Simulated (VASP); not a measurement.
Here is the system:

```yaml
crystal:
  lattice:
    - [0.00000, 2.15482, 2.15482]
    - [2.15482, 0.00000, 2.15482]
    - [2.15482, 2.15482, 0.00000]
  atoms:
    - { symbol: Be, position: [0.25000, 0.25000, 0.25000] }
    - { symbol: Be, position: [0.75000, 0.75000, 0.75000] }
    - { symbol: C, position: [0.00000, 0.00000, 0.00000] }
```

These are MS2 meta-GGA, VASP's PBE PAW potentials (set 64) (plane waves; VASP) values and carry that method's errors. Numerical set-up: 520 eV cut-off, 10×10×10 Γ-centred mesh, tetrahedra with Blöchl corrections, potentials Be C.

Q: Predict the energy per atom (σ→0), band gap (over mesh and band path) with the smallest direct gap where there is one.

A: 
| Item | Result |
|---|---|
| band gap (over mesh and band path) | 1.43 eV |
| smallest direct gap (over mesh and band path) | 4.70 eV |
| energy per atom (σ→0) | -7243 meV/atom |

Only differences to runs with the same potentials and settings are physical.

The compound is Be2C in the antifluorite structure. It was relaxed first.
